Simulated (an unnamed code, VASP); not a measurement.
# SiTe2: VASP beside the unnamed code, part 2 of 2

One calculation is typed for both programs; each brings its own data sets. How far apart do they land? Of the first pair: The structure shown is the start of the unnamed-code relaxation below; VASP solves that cell, so the two are compared at the walk's first step.

VASP 6.6.1 and the unnamed code.

So far. Step 3 (VASP: single point, PBE, start cell, pair 1): The run ends at a pressure of 0.12 GPa, with forces up to 0.054 eV/Å.

### Step 6. VASP: single point, PBE, relaxed atoms in a fixed cell, pair 2

Level of this step: PBE; plane waves and PAW (Si, Te) (VASP).

The same cell, functional, mesh and smearing now go to VASP, with its own data sets.

Contents of INCAR:

```
SYSTEM = SiTe2
PREC = Accurate
ENCUT = 400
EDIFF = 1E-06
NELM = 120
ISMEAR = 1
SIGMA = 0.2
LREAL = .FALSE.
ALGO = Normal
GGA = PE
NBANDS = 14
LORBIT = 11
LWAVE = .FALSE.
LCHARG = .FALSE.
ISIF = 2
LDIPOL = .TRUE.
IDIPOL = 3
DIPOL = 0.5 0.5 0.323
LVHAR = .TRUE.
LASPH = .TRUE.
GGA_COMPAT = .FALSE.
NELMDL = -8
KPAR = 2
```

Contents of POSCAR:

```
SiTe2
1.0
    3.5780412400      0.0000000000      0.0000000000
   -1.7890206200      3.0676878635      0.0000000000
    0.0000000000      0.0000000000     31.0000000000
Si Te
1 2
Direct
    0.3315030117      0.6630060234      0.3225806452
    0.6675818275      0.3351636550      0.3842439927
    0.6675818275      0.3351636550      0.2609172977
```

Contents of KPOINTS:

```
Automatic mesh
0
Gamma
15 15 1
0 0 0
```

The projector-augmented-wave data sets are Si and Te (PBE family, release 64).

On the command line:

```sh
$ mpirun -np 2 vasp_std
```

Numbers of over 12 decimals in the logs are rounded to 6 here.

The log of the run:

```text
[... set-up lines as in an earlier step ...]
 entering main loop
       N       E                     dE             d eps       ncg     rms          rms(c)
DAV:   1     0.955020462074E+02    0.95502E+02   -0.39143E+03  1792   0.623E+02
DAV:   2    -0.198119149645E+01   -0.97483E+02   -0.90280E+02  2960   0.119E+02
DAV:   3    -0.106681223107E+02   -0.86869E+01   -0.85420E+01  2382   0.440E+01
DAV:   4    -0.109113467464E+02   -0.24322E+00   -0.24274E+00  2474   0.924E+00
[...]
DAV:  20    -0.108208819563E+02   -0.74562E-05   -0.21647E-07  1660   0.158E-03    0.101E-03
DAV:  21    -0.108208887764E+02   -0.68201E-05   -0.25359E-07  1732   0.143E-03    0.341E-04
DAV:  22    -0.108208891987E+02   -0.42234E-06   -0.19004E-08  1934   0.444E-04
   1 F= -.10820889E+02 E0= -.10819993E+02  d E =-.268884E-02
```

Parts of OUTCAR (step 6):

```text
  Total        0.2816150      0.1688941      0.0137330      0.0000000      0.0000000      0.0000000
  in kB        1.3260141      0.7952560      0.0646631      0.0000000      0.0000000      0.0000000
  external PRESSURE =       0.7286444 kB  Pullay stress =       0.0000000 kB

 POSITION                                       TOTAL-FORCE (eV/Angst)
 -----------------------------------------------------------------------------------
      0.00000      2.03390     10.00000        -0.000000      0.000196      0.000000
      1.78902      1.02818     11.91156         0.000000     -0.000098      0.006773
      1.78902      1.02818      8.08844         0.000000     -0.000098     -0.006773
 -----------------------------------------------------------------------------------
    total drift:                                0.000000      0.000016      0.000064

  FREE ENERGIE OF THE ION-ELECTRON SYSTEM (eV)
  ---------------------------------------------------
  free  energy   TOTEN  =       -10.8208891987 eV

  energy  without entropy=      -10.8182003614  energy(sigma->0) =      -10.81999292

[... 2 parts as in an earlier step ...]

[... 1 further part left out ...]
[key lines of the parts left out:]
E-fermi :  -2.0928
```

The run ends at a pressure of 0.07 GPa, with forces up to 0.0068 eV/Å.

### Step 7. Side by side

What differs besides the data sets and the points named for the pairs above, as far as they apply: the data sets hold 36 valence electrons in the unnamed code (on its PAW soft_1 files) and 16 in VASP. Total energies have different zeros and are not compared.

The largest component of a force difference here is 7 meV/Å. Where the cell holds vacuum, a pressure given here is an average over it and none of the material.

### Step 8. The unnamed code: relaxation, PBE

The two programs are compared at the cell with which this relaxation starts, whose forces are those of its first step.

The structure compared here is the start of the unnamed-code relaxation; VASP solves that cell, so the two are compared at the walk's first step.

Contents of input.yaml:

```yaml
crystal:
  lattice:
    - [3.6138216524, 0.0, 0.0]
    - [-1.8069108262, 3.0986746096, 0.0]
    - [0.0, 0.0, 31.0]
  atoms:
    - { symbol: Si, position: [0.3333333333, 0.6666666667, 0.3225806452] }
    - { symbol: Te, position: [0.6666666667, 0.3333333333, 0.3839858092] }
    - { symbol: Te, position: [0.6666666667, 0.3333333333, 0.2611754812] }
  periodic: [true, true, false]
kpoints:
  mp_grid: { grid: [15, 15, 1] }
hamiltonian:
  xc: pbe
  pseudopotentials: { kind: paw, paw: { folder: soft_1 } }
scf:
  occupations: { method: methfessel_paxton, width: 0.2 }
output:
  forces: true
  stress: true
  eigenvalues: true
relax:
  adjacent_minimum: "off"
  f_tol: 0.001
  max_steps: 60
```

On the command line:

```sh
$ dft run input.yaml --threads 4 --pin off --max-ram 16384MiB --backend cpu --events-out ev --progress --plain --runs-dir out
```

The log of the run:

```text
[...]
Crystal: 3 atoms, lattice volume = 347.140 Å³
Basis set: ecut = 420 eV, 6663 PW (Γ), exchange–correlation on 50×48×432 points (8 copies of the dense FFT grid, shifted against one another)
Bands: 22, of which v1, the nominal top of the filled ones, is band 18 counted from 1 (17 counted from 0)
Symmetry: 4 space group operations
[...]
--- Relaxed structure (5 steps of the walk, 5 accepted, 0 SCFs on fresh bases) ---
  F+E_penalty+E_count = -14595.03296698 eV   max|allowed force component| = 6.572e-5 eV/Å
  cell:  # Å, volume = 347.1398 Å³
    - [3.6138216524, 0.0, 0.0]
    - [-1.8069108262, 3.0986746096, 0.0]
    - [0.0, 0.0, 31.0]
  atoms:
    - { symbol: Si, position: [0.331941, 0.663882, 0.3225806452] }
    - { symbol: Te, position: [0.667363, 0.334726, 0.383793] }
    - { symbol: Te, position: [0.667363, 0.334726, 0.261368] }
[key lines of the parts left out:]
SCF converged after 4 iterations
Free energy (F): -14595.032967 eV
Fermi energy:    -4.896044 eV
P = ½ c Tr σ = -0.3853 N/m
```

Wall time 52 s (4 threads of Arm Neoverse V2, shared host); peak memory 0.87 GiB.

### Step 9. VASP: single point, PBE, start cell, pair 3

The same cell, functional, mesh and smearing now go to VASP, with its own data sets.

INCAR is that of step 6.

Contents of POSCAR:

```
SiTe2
1.0
    3.6138216524      0.0000000000      0.0000000000
   -1.8069108262      3.0986746096      0.0000000000
    0.0000000000      0.0000000000     31.0000000000
Si Te
1 2
Direct
    0.3333333215      0.6666666431      0.3225806452
    0.6666667414      0.3333334829      0.3839858065
    0.6666667414      0.3333334829      0.2611754839
```

KPOINTS is that of step 6.

On the command line:

```sh
$ mpirun -np 2 vasp_std
```

The log of the run:

```text
[... set-up lines as in an earlier step ...]
 entering main loop
       N       E                     dE             d eps       ncg     rms          rms(c)
DAV:   1     0.957642028627E+02    0.95764E+02   -0.39074E+03  1792   0.624E+02
DAV:   2    -0.185585017494E+01   -0.97620E+02   -0.89658E+02  2944   0.117E+02
DAV:   3    -0.106563432621E+02   -0.88005E+01   -0.86741E+01  2402   0.441E+01
DAV:   4    -0.108992411661E+02   -0.24290E+00   -0.24249E+00  2372   0.919E+00
[...]
DAV:  22    -0.108200544452E+02   -0.11972E-05   -0.25346E-08  1850   0.478E-04    0.128E-04
DAV:  23    -0.108200564942E+02   -0.20490E-05   -0.33334E-08  1644   0.530E-04    0.185E-04
DAV:  24    -0.108200569508E+02   -0.45657E-06   -0.59066E-09  1654   0.265E-04
   1 F= -.10820057E+02 E0= -.10819924E+02  d E =-.400140E-03
```

OUTCAR, selected parts (step 9):

```text
  Total       -0.3310658     -0.3145750     -0.1269052      0.0000000      0.0000000      0.0000000
  in kB       -1.5279898     -1.4518787     -0.5857140      0.0000000      0.0000000      0.0000000
  external PRESSURE =      -1.1885275 kB  Pullay stress =       0.0000000 kB

 POSITION                                       TOTAL-FORCE (eV/Angst)
 -----------------------------------------------------------------------------------
     -0.00000      2.06578     10.00000         0.000000     -0.028384      0.000000
      1.80691      1.03289     11.90356        -0.000000      0.014192     -0.030025
      1.80691      1.03289      8.09644        -0.000000      0.014192      0.030025
 -----------------------------------------------------------------------------------
    total drift:                                0.000000     -0.000152      0.000024

  FREE ENERGIE OF THE ION-ELECTRON SYSTEM (eV)
  ---------------------------------------------------
  free  energy   TOTEN  =       -10.8200569508 eV

  energy  without entropy=      -10.8196568104  energy(sigma->0) =      -10.81992357

[... 1 part as in an earlier step ...]

[... 2 further parts left out ...]
[key lines of the parts left out:]
E-fermi :  -2.2365
```

The run ends at a pressure of -0.12 GPa, with forces up to 0.033 eV/Å.

### Step 10. Differences

What differs besides the data sets and the points named for the pairs above, as far as they apply: the data sets hold 36 valence electrons in the unnamed code (on its PAW soft_1 files) and 16 in VASP. Total energies have different zeros and are not compared.

The largest component of a force difference here is 7 meV/Å. Where the cell holds vacuum, a pressure given here is an average over it and none of the material.

### Step 11. Summary of results

| Property | Result |
| --- | --- |
| r.m.s. force difference (single point, PBE, start cell, pair 1) | 3.3 meV/Å |
| r.m.s. force difference (single point, PBE, relaxed atoms in a fixed cell, pair 2) | 3.2 meV/Å |
| r.m.s. force difference (single point, PBE, start cell, pair 3) | 3.3 meV/Å |

The r.m.s. force difference is 3.3 meV/Å (single point, PBE, start cell, pair 1), within the 12 meV/Å picked in this series as the mark of a large difference. The data sets hold unlike numbers of valence electrons (36 in the unnamed code and 16 in VASP), so part of the differences may come from the potentials. 9 further pairs of this series are not shown here. How closely two codes agree says nothing of how well the functional describes the real material.

[Lines on the potential files, build, host, timing and source positions are cut from VASP's logs without a mark.]

[Logs are printed without paths, hosts, clocks, repeated set-up lines and the standing remarks that a program may print on its own settings, such as how far it seeks lower states.]

[Hosts, paths, dates, database ids (printed as entryN), source tags and the programs' standing remarks are cut or masked in the printed files.]

[VASP runs that did not converge can be left out without a line of their own.]
